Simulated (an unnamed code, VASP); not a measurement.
## Two plane-wave programs on Sr2CN2F2

```
N C F Sr
1.0
     0.00000    3.86755    0.00000
     4.37747   -1.93377    0.00000
     0.89965    0.00000   -6.53451
N C F Sr
2 1 2 2
Direct
  0.11560 0.23120 0.55420
  0.88440 0.76880 0.44580
  0.00000 0.00000 0.50000
  0.37041 0.74082 0.85173
  0.62959 0.25918 0.14827
  0.31766 0.63532 0.27079
  0.68234 0.36468 0.72921
```

The cell was built by a generator and needn't be a form met in nature.

Alike in both runs: task single point; functional PBE; k mesh 5 × 5 × 3; occupations fermi-dirac, width 0.0274 eV; no spin polarisation.

|  | VASP | unnamed code |
| --- | --- | --- |
| version | VASP 6.6.1 | unnamed code |
| potentials or method | VASP PAW PBE potentials, release 64 (N, C, F, Sr_sv) | PAW plane waves |
| plane-wave cutoff (eV) | 520 | 420 |
| valence electrons in the cell | 48 | 48 |

VASP gave:

| Property | Result |
| --- | --- |
| gap on the k mesh at the Fermi level (eV) | 4.79 |
| pressure (GPa) | 22.6 |
| largest component of the traceless stress (GPa) | 21.55 |
| rms of the force components (eV/Å) | 4.034 |

What did the unnamed code give for the same quantities?

gap on the k mesh at the Fermi level (eV): 4.79; pressure (GPa): 21.7; largest component of the traceless stress (GPa): 20.55; rms of the force components (eV/Å): 3.872.

Atom by atom the forces differ by 0.163 eV/Å (rms over components). The functional is the same, so the differences come from potentials, cutoffs and numerics.

Caveats: the standard files for N, O and F lose accuracy on very short bonds; so large a pressure means that the cell lies far from this level's equilibrium, or that cutoff or potentials fall short (VASP); an odd mesh through Γ misses points on the zone boundary, where band edges often lie; forces of over 1 eV/Å show positions far from the minimum, so gaps and moduli don't describe the material at rest. Expect the measured gap to be larger: semilocal functionals such as PBE lack the derivative discontinuity.
